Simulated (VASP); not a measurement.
Level of theory: optB86b-vdW, VASP's PBE PAW potentials (set 64) (plane waves; VASP 6.6.1).

VASP input:

File POSCAR:
```
EuO
1
    0.0000000000     2.4670336549     2.4670336549
    2.4670336549     0.0000000000     2.4670336549
    2.4670336549     2.4670336549     0.0000000000
Eu O
1 1
Direct
  0.0000000000   0.0000000000   0.0000000000
  0.5000000000   0.5000000000   0.5000000000
```

### INCAR
```
AGGAC = 0.0
ALGO = Normal
EDIFF = 1E-7
ENCUT = 520
GGA = MK
ISIF = 2
ISMEAR = 0
LASPH = T
LCHARG = F
LMAXMIX = 6
LREAL = F
LUSE_VDW = T
LWAVE = F
NELM = 100
PARAM1 = 0.1234
PARAM2 = 1.0
PREC = Accurate
SIGMA = 0.05
SYSTEM = EuO
```

KPOINTS:
```
Automatic mesh
0
Gamma
9 9 9
0 0 0
```

POTCAR, in this order: Eu_2 O (PBE.64 set). Program: vasp_std.

The resulting files:

OSZICAR:
```
       N       E                     dE             d eps       ncg     rms          rms(c)
DAV:   1     0.982865754767E+02    0.98287E+02   -0.62825E+03   810   0.121E+03
DAV:   2    -0.284392529832E+01   -0.10113E+03   -0.94528E+02  1156   0.325E+02
DAV:   3    -0.114055501693E+02   -0.85616E+01   -0.84725E+01  1225   0.995E+01
DAV:   4    -0.115211665830E+02   -0.11562E+00   -0.11530E+00  1191   0.996E+00
DAV:   5    -0.115229964659E+02   -0.18299E-02   -0.18294E-02  1126   0.938E-01    0.174E+01
DAV:   6    -0.966636731370E+01    0.18566E+01   -0.12836E+01  1222   0.303E+01    0.175E+01
DAV:   7    -0.957674450445E+01    0.89623E-01   -0.51128E-01  1160   0.691E+00    0.105E+01
DAV:   8    -0.958223657270E+01   -0.54921E-02   -0.88217E-02  1191   0.389E+00    0.511E-01
DAV:   9    -0.958195479246E+01    0.28178E-03   -0.26392E-03   989   0.489E-01    0.145E-01
DAV:  10    -0.958226827964E+01   -0.31349E-03   -0.64830E-04  1130   0.295E-01    0.806E-02
DAV:  11    -0.958227302039E+01   -0.47408E-05   -0.28051E-05  1206   0.644E-02    0.201E-02
DAV:  12    -0.958227645799E+01   -0.34376E-05   -0.54391E-06   839   0.218E-02    0.113E-03
DAV:  13    -0.958227654013E+01   -0.82148E-07   -0.12490E-07  1033   0.366E-03
   1 F= -.95822765E+01 E0= -.95822765E+01  d E =-.203923E-16
```

**OUTCAR**
```
------------------------ aborting loop because EDIFF is reached ----------------------------------------
  FORCE on cell =-STRESS in cart. coord.  units (eV):
  Direction    XX          YY          ZZ          XY          YZ          ZX
  --------------------------------------------------------------------------------------
  Total       -0.0013867     -0.0013867     -0.0013867      0.0000000      0.0000000      0.0000000
  in kB       -0.0739835     -0.0739835     -0.0739835      0.0000000      0.0000000      0.0000000
  external PRESSURE =      -0.0739835 kB  Pullay stress =       0.0000000 kB
  volume of cell :       30.03
      direct lattice vectors                 reciprocal lattice vectors
     0.000000000  2.467033655  2.467033655    -0.202672549  0.202672549  0.202672549
     2.467033655  0.000000000  2.467033655     0.202672549 -0.202672549  0.202672549
     2.467033655  2.467033655  0.000000000     0.202672549  0.202672549 -0.202672549
  FREE ENERGIE OF THE ION-ELECTRON SYSTEM (eV)
  ---------------------------------------------------
  free  energy   TOTEN  =        -9.5822765401 eV

  energy  without entropy=       -9.5822765401  energy(sigma->0) =       -9.58227654
```
(Selected blocks of OUTCAR.)

The 4f electrons are frozen in the core of the lanthanide potential, so 4f levels, which can set the real gap, and their magnetism are missing.

The compound is EuO in the rock salt structure. It was relaxed first, which changed the volume by -12 %.
